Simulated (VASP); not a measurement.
VASP ran on this input.

**INCAR**
```
SYSTEM = MgSe
PREC = Accurate
ENCUT = 400
EDIFF = 1E-6
NELM = 100
ALGO = Normal
LREAL = .FALSE.
LASPH = .TRUE.
ISMEAR = 0
SIGMA = 0.05
GGA = PE
LMAXMIX = 4
LWAVE = .FALSE.
LCHARG = .FALSE.
ISIF = 2
IBRION = 0
NSW = 3
TEBEG = 300
```

### KPOINTS
```
Automatic mesh
0
Gamma
6 6 6
0 0 0
```

File POSCAR:
```
MgSe
1
    0.0000000000     2.7300000000     2.7300000000
    2.7300000000     0.0000000000     2.7300000000
    2.7300000000     2.7300000000     0.0000000000
Mg Se
1 1
Direct
  0.0000000000   0.0000000000   0.0000000000
  0.5000000000   0.5000000000   0.5000000000
```

POTCAR, in this order: Mg Se (PBE.64 set). Program: vasp_std.

The run wrote:

File standard output:
```
 POSCAR found type information on POSCAR MgSe
 POSCAR found :  2 types and       2 ions
 Reading from existing POTCAR

 -----------------------------------------------------------------------------
|                                                                             |
|     EEEEEEE  RRRRRR   RRRRRR   OOOOOOO  RRRRRR      ###     ###     ###     |
|     E        R     R  R     R  O     O  R     R     ###     ###     ###     |
|     E        R     R  R     R  O     O  R     R     ###     ###     ###     |
|     EEEEE    RRRRRR   RRRRRR   O     O  RRRRRR       #       #       #      |
|     E        R   R    R   R    O     O  R   R                               |
|     E        R    R   R    R   O     O  R    R      ###     ###     ###     |
|     EEEEEEE  R     R  R     R  OOOOOOO  R     R     ###     ###     ###     |
|                                                                             |
|     Fatal error! IBRION=0, but no entry for POTIM on file INCAR. MUST       |
|     be specified!                                                           |
|                                                                             |
|       ---->  I REFUSE TO CONTINUE WITH THIS SICK JOB ... BYE!!! <----       |
|                                                                             |
 -----------------------------------------------------------------------------
```

### Question
From input and log, find the fault in this run and mend it.

### Answer
The cause: molecular dynamics (IBRION = 0) was asked for without POTIM. VASP stops with an error: Fatal error! IBRION=0, but no entry for POTIM on file INCAR. MUST be specified! ----> I REFUSE TO CONTINUE WITH THIS SICK JOB ... BYE!!! <---- To mend it, set POTIM to the time step in fs (1 to 2 fs suits most solids). The plain static run on this cell (PBE GGA, plane waves, VASP's PBE PAW potentials (set 64)) converges, and its OSZICAR ends with
```
   1 F= -.74805782E+01 E0= -.74805782E+01  d E =-.841174E-15
```

The compound is MgSe in the rock salt structure. The cell was not relaxed at this level.
